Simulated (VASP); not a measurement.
A cell of ZnO (wurtzite) near equilibrium:

```yaml
crystal:
  lattice:
    - [1.61896, -2.80413, 0.00000]
    - [1.61896, 2.80413, 0.00000]
    - [0.00000, 0.00000, 5.22377]
  atoms:
    - { symbol: Zn, position: [0.66667, 0.33333, 0.50153] }
    - { symbol: Zn, position: [0.33333, 0.66667, 0.00153] }
    - { symbol: O, position: [0.66667, 0.33333, 0.88047] }
    - { symbol: O, position: [0.33333, 0.66667, 0.38047] }
```

All values below come from PBEsol GGA, VASP's PBE PAW potentials (set 64) (plane waves; VASP).

```csv
run,ΔE (meV/atom),σxx,σyy,σzz,"largest shear component, with its sign (GPa)"
as it is,0.0,-0.20,-0.20,-0.05,0.00
after one change,6.7,5.83,5.83,2.14,0.00
```
Stress is in GPa, positive when the cell is compressed.

**Question.** Which change was made?
A) biaxial strain of +1.0 % in the xz plane
B) biaxial strain of -3.0 % in the xz plane
C) biaxial strain of -1.5 % in the xy plane
D) shear strain γ_xy = +2.0 %

**Answer.** C, biaxial strain of -1.5 % in the xy plane

The compound is ZnO in the wurtzite structure.
